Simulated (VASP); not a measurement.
# Ga2GeO4 (P1) in VASP: single point with PBEsol

Aim: the single point of Ga2GeO4 with PBEsol.

Everything below comes from runs of VASP 6.6.1. Logs are shortened: lines on timing, memory, paths and dates and some standing lists are left out, and cuts for length are marked.

### 1 The cell of the first run

The typed cell holds 7 atoms: a = 4.404 Å, b = 4.430 Å, c = 5.081 Å, α = 80.84°, β = 98.65°, γ = 90.98°.

### 2 Single point, PBEsol

Contents of INCAR:

```
  PREC = Accurate
  ENCUT = 600
  EDIFF = 1E-6
  ISMEAR = -1
  SIGMA = 0.05
  LREAL = F
  LASPH = T
  NELM = 120
  ALGO = Normal
  ISIF = 2
  LWAVE = F
  LCHARG = F
  GGA = PS
  NBANDS = 41
  GGA_COMPAT = F
```

Contents of KPOINTS:

```
regular mesh
0
Gamma
  4 4 4
```

Contents of POSCAR:

```
Ga2GeO4
1.0
    4.3917555978     -0.0242126219     -0.3253516382
   -0.0261673289      4.4161777542      0.3437757208
   -0.3899735321      0.4155190510      5.0486339429
Ga Ge O
2 1 4
Direct
   -0.0036254737      0.5027039203      0.4985886857
    0.4919951561     -0.0019948160      0.4994014404
    0.0215472436     -0.0225931282      0.0347557178
    0.1855314154      0.2695033833      0.2864452976
    0.7267429082      0.8106934534      0.2858437604
    0.2932297574      0.6993135476      0.6904674428
    0.7715145612      0.2213002658      0.7146311875
```

Potentials or basis: VASP PAW PBE potentials, release 64 (Ga_d, Ge_d, O).

The run is started by

```
> cat potpaw_PBE.64/Ga_d/POTCAR potpaw_PBE.64/Ge_d/POTCAR potpaw_PBE.64/O/POTCAR > POTCAR
> mpirun -np 1 vasp_std > vasp.out
```

OUTCAR:

```text
PREC = Accurate
   ENCUT = 600
   EDIFF = 1E-6
   ISMEAR = -1
   LREAL = F
   LASPH = T
   NELM = 120
   ISIF = 2
   GGA = PS

 ion  position               nearest neighbor table
   1  0.996  0.503  0.499-   6 1.81   4 1.89   7 1.89   5 1.91   3 2.91
   2  0.492  0.998  0.499-   6 1.81   7 1.89   5 1.89   4 1.91   3 2.91
   3  0.022  0.977  0.035-   7 1.99   5 2.01   4 2.01   2 2.91   1 2.91
   4  0.186  0.270  0.286-   1 1.89   2 1.91   3 2.01
   5  0.727  0.811  0.286-   2 1.89   1 1.91   3 2.01
   6  0.293  0.699  0.690-   1 1.81   2 1.81
   7  0.772  0.221  0.715-   2 1.89   1 1.89   3 1.99

  LATTYP: Found a triclinic cell.
 ALAT       =     4.4296153819
 B/A-ratio  =     1.3979951662
 C/A-ratio  =     1.1469828508
 COS(alpha) =     0.0068493305
 COS(beta)  =     0.1591080353
 COS(gamma) =     0.7031450316

  Lattice vectors:

 A1 = (   0.0261673289,  -4.4161777542,  -0.3437757208)
 A2 = (  -4.3655882689,  -4.3919651323,  -0.0184240826)
 A3 = (   0.3899735321,  -0.4155190510,  -5.0486339429)

Analysis of symmetry for initial positions (statically):
=====================================================================
 Subroutine PRICEL returns:
 Original cell was already a primitive cell.

 Routine SETGRP: Setting up the symmetry group for a
 triclinic supercell.

 Subroutine GETGRP returns: Found  1 space group operations
 (whereof  1 operations were pure point group operations)
 out of a pool of  2 trial point group operations.

The static configuration has the point symmetry C_1 .

Analysis of symmetry for dynamics (positions and initial velocities):
=====================================================================
 Subroutine PRICEL returns:
 Original cell was already a primitive cell.

 Routine SETGRP: Setting up the symmetry group for a
 triclinic supercell.

 Subroutine GETGRP returns: Found  1 space group operations
 (whereof  1 operations were pure point group operations)
 out of a pool of  2 trial point group operations.

The dynamic configuration has the point symmetry C_1 .

 Subroutine INISYM returns: Found  1 space group operations
 (whereof  1 operations are pure point group operations),
 and found     1 'primitive' translations

----------------------------------------------------------------------------------------

[... 103 lines left out ...]
   LREAL  =      F    real-space projection
   EDIFFG = 0.1E-04   stopping-criterion for IOM
   NSW    =      0    number of steps for IOM
   IBRION =     -1    ionic relax: 0-MD 1-quasi-New 2-CG
   NFREE  =      0    steps in history (QN), initial steepest desc. (CG)
   ISIF   =      2    stress and relaxation
   ISYM   =      2    0-nonsym 1-usesym 2-fastsym
   POTIM  = 0.5000    time-step for ionic-motion
   TEBEG  =    0.0;   TEEND  =   0.0 temperature during run
   PSTRESS=    0.0 pullay stress
   NELECT =      64.0000    total number of electrons
   NUPDOWN=      -1.0000    fix difference up-down
   EMIN   =  10.00;   EMAX   =-10.00  energy-range for DOS
   EFERMI =   0.00;   METHOD = LEGACY
   ISMEAR =    -1;   SIGMA  =   0.05  broadening in eV -4-tet -1-fermi 0-gaus
   EFERMI_NEDOS =   21; number of points for ismear=-14 and -15
   IALGO  =     38    algorithm
   IMIX   =      4    mixing-type and parameters
     AMIX     =   0.40;   BMIX     =  1.00
     AMIX_MAG =   1.60;   BMIX_MAG =  1.00
  volume/ion in A,a.u.               =      13.82        93.26
  Fermi-wavevector in a.u.,A,eV,Ry     =   1.426516  2.695724 27.687135  2.034947
  Thomas-Fermi vector in A             =   2.546784
   LORBIT       =      0    0 simple, 1 ext, 2 COOP (PROOUT), +10 PAW based schemes
   GGA     = PS    functional components
   LHFCALC =     F    Hartree Fock is set to
   AEXX    =    0.0000 exact exchange contribution
   IVDW    =     0    specifies the selected vdW correction
   LEPSILON=     F    determine dielectric tensor
   LRPA    =     F    only Hartree local field effects (RPA)
 non-spin polarized calculation
  energy-cutoff  :      600.00
  volume of cell :       96.73
 maximum number of plane-waves:      3258
   NGX = 17   NGY = 17   NGZ = 21

 number of electron      64.0000000 magnetization

 Free energy of the ion-electron system (eV)
  ---------------------------------------------------
  ext. energy  EPLUGINS =         0.00000000
  ---------------------------------------------------
  free energy    TOTEN  =       -42.88906480 eV

  energy without entropy =      -42.88906479  energy(sigma->0) =      -42.88906479

 E-fermi :   4.0956     XC(G=0): -10.3574

 val. band max:        3.2409445682   @ k =   0.5000   0.5000  -0.0000
 cond. band min:       4.9212574238   @ k =   0.0000   0.0000   0.5000
 fundamental gap:      1.6803128555
 Fermi energy:         4.0956212949

 k-point     1 :       0.0000    0.0000    0.0000
  band No.  band energies     occupation
      1     -20.8655      2.00000
      2     -20.8628      2.00000
      3     -20.7952      2.00000
      4     -20.7650      2.00000
      5     -20.7609      2.00000
      6     -16.4820      2.00000
[... 1045 lines left out ...]
     40      11.7234      0.00000
     41      12.4734      0.00000

 [... further k-points ...]

------------------------ aborting loop because EDIFF is reached ----------------------------------------

  FORCE on cell =-STRESS in cart. coord.  units (eV):
  Direction    XX          YY          ZZ          XY          YZ          ZX
  --------------------------------------------------------------------------------------
  -------------------------------------------------------------------------------------
  Total        0.0436207      0.0435179      0.0047032      0.0009476     -0.0151873      0.0129711
  in kB        0.7224847      0.7207820      0.0778985      0.0156954     -0.2515452      0.2148387
  external PRESSURE =       0.5070551 kB  Pullay stress =       0.0000000 kB

 VOLUME and BASIS-vectors are now :
 -----------------------------------------------------------------------------
  energy-cutoff  :      600.00
  volume of cell :       96.73
      direct lattice vectors                 reciprocal lattice vectors
     4.391755598 -0.024212622 -0.325351638     0.229009865 -0.000020202  0.017691158
    -0.026167329  4.416177754  0.343775721    -0.000133865  0.227900299 -0.018767279
    -0.389973532  0.415519051  5.048633943     0.014767312 -0.015519676  0.200491379

 POSITION                                       TOTAL-FORCE (eV/Angst)
 -----------------------------------------------------------------------------------
      4.16824      2.40308      2.36584         0.008547     -0.004205      0.017309
      1.93985      4.60297      2.70431         0.002639     -0.005949      0.015781
      0.05550      4.33032      0.50447         0.021146     -0.018387     -0.028618
      0.69605      1.30471      1.47844        -0.001914      0.019063      0.000281
      3.05899      3.68134      1.48537        -0.021421      0.003003      0.000049
      1.00023      3.36810      3.63092        -0.001308      0.001736      0.010246
      3.10383      1.25556      3.43298        -0.007689      0.004738     -0.015048
 -----------------------------------------------------------------------------------
    total drift:                                0.000181     -0.000039     -0.000425

  FREE ENERGIE OF THE ION-ELECTRON SYSTEM (eV)
  ---------------------------------------------------
  free  energy   TOTEN  =       -42.8890647951 eV

  energy  without entropy=      -42.8890647912  energy(sigma->0) =      -42.88906479
```

OSZICAR:

```text
N       E                     dE             d eps       ncg     rms          rms(c)
DAV:   1     0.779534320768E+03    0.77953E+03   -0.32368E+04  3596   0.351E+03
DAV:   2     0.107401358580E+03   -0.67213E+03   -0.62549E+03  3120   0.856E+02
DAV:   3    -0.372655461824E+02   -0.14467E+03   -0.13977E+03  3333   0.243E+02
DAV:   4    -0.485159357948E+02   -0.11250E+02   -0.11121E+02  3750   0.760E+01
DAV:   5    -0.488911775592E+02   -0.37524E+00   -0.37454E+00  3512   0.138E+01    0.138E+01
DAV:   6    -0.429628647644E+02    0.59283E+01   -0.19202E+01  5428   0.613E+01    0.478E+00
DAV:   7    -0.429724580886E+02   -0.95933E-02   -0.22818E+00  3314   0.960E+00    0.301E+00
DAV:   8    -0.429107317657E+02    0.61726E-01   -0.49257E-01  4300   0.532E+00    0.102E+00
DAV:   9    -0.428869461549E+02    0.23786E-01   -0.78206E-02  4445   0.348E+00    0.232E-01
DAV:  10    -0.428885170116E+02   -0.15709E-02   -0.17416E-02  3405   0.791E-01    0.160E-01
DAV:  11    -0.428889823610E+02   -0.46535E-03   -0.17889E-03  4100   0.532E-01    0.364E-02
DAV:  12    -0.428890448423E+02   -0.62481E-04   -0.25428E-04  3670   0.184E-01    0.121E-02
DAV:  13    -0.428890609368E+02   -0.16095E-04   -0.65166E-05  3790   0.786E-02    0.872E-03
DAV:  14    -0.428890640613E+02   -0.31245E-05   -0.10072E-05  3720   0.579E-02    0.330E-03
DAV:  15    -0.428890647951E+02   -0.73378E-06   -0.26466E-06  2957   0.314E-02
   1 F= -.42889065E+02 E0= -.42889065E+02  d E =-.390796E-08
```

Run time: 3 min. Hardware: 1 thread of Oxide Virtual Turin-like, shared host; peak memory 0.28 GiB.

What came out:

* Free energy: -42.8891 eV
* Pressure: 0.1 GPa
* Largest force: 0.040 eV/Å
* Band gap on the k mesh: 1.68 eV (least direct gap 1.80 eV)

Forces in eV/Å, atoms in the order of the input:
```
Ga   0.009 -0.004  0.017
Ga   0.003 -0.006  0.016
Ge   0.021 -0.018 -0.029
O   -0.002  0.019  0.000
O   -0.021  0.003  0.000
O   -0.001  0.002  0.010
O   -0.008  0.005 -0.015
```

Caveat: the PAW data sets were made with another functional, which shifts forces and pressure a little.
